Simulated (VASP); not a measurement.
Wanted: the native input for a VASP 6.6.1 run.

```yaml
Task: single point
Functional: PBE
Potentials_or_basis: VASP PAW PBE potentials, release 64 (Pd, Rb_sv, Cl, Br)
Cutoff: 520 eV
k_mesh: 3 × 3 × 3
Occupations: fermi-dirac, width 0.05 eV
Spin: no spin polarisation
Dipole_correction: no
Further_INCAR_settings: ALGO = Fast; EDIFF = 1e-07; NBANDS = 50
```

The structure of Rb2PdBrCl6 (a cell with a defect) lies in POSCAR:

```
Rb2PdBrCl6
1.0
    0.0029070000      5.2961990000      5.2867080000
    5.4248320000     -0.0033320000      5.2929480000
    5.3788540000      5.2564610000      0.0426460000
Pd Rb Cl Br
1 2 6 1
Direct
    0.9915389151      0.9821187322     -0.0004946276
    0.2255358883      0.2484820606      0.2959477862
    0.7663050283      0.7366233922      0.7456447417
    0.7693664464      0.2395601934      0.2567323167
    0.2507703710      0.7524507039      0.2083859041
    0.2411626117      0.7528497794      0.7593902652
    0.7789002577      0.2268910098      0.7050476043
    0.2200693857      0.2187392849      0.8103633945
    0.7539523675      0.8072744851      0.2116521104
    0.3906195003      0.6481438375      0.4859103889
```

The cell was built by a generator and needn't be a form met in nature.

The input as run:

INCAR

```
SYSTEM = Rb2PdBrCl6
  PREC = Accurate
  ENCUT = 520
  EDIFF = 1E-7
  ISMEAR = -1
  SIGMA = 0.05
  LREAL = .False.
  LASPH = .True.
  NELM = 100
  ALGO = Fast
  ISIF = 2
  LWAVE = .False.
  LCHARG = .False.
  GGA = PE
  NBANDS = 50
```

KPOINTS

```
regular mesh
0
Gamma
  3 3 3
  0 0 0
```

Potentials or basis: VASP PAW PBE potentials, release 64 (Pd, Rb_sv, Cl, Br).

Command:

```bash
$ cat potpaw_PBE.64/Pd/POTCAR potpaw_PBE.64/Rb_sv/POTCAR potpaw_PBE.64/Cl/POTCAR potpaw_PBE.64/Br/POTCAR > POTCAR
$ mpirun -np 1 vasp_std > vasp.out
```

It gave:

```
Pressure               : 1.7 GPa
Largest force          : 2.974 eV/Å
Band gap on the k mesh : none (metal or under the smearing width)
```

Caveat: an odd number of electrons without spin polarisation forces a metal; a magnetic or distorted state may lie lower.

Wall time 4.2 min on 1 thread of Intel(R) Xeon(R) 6975P-C (Granite Rapids), with other jobs on the host, peak memory 0.54 GiB.
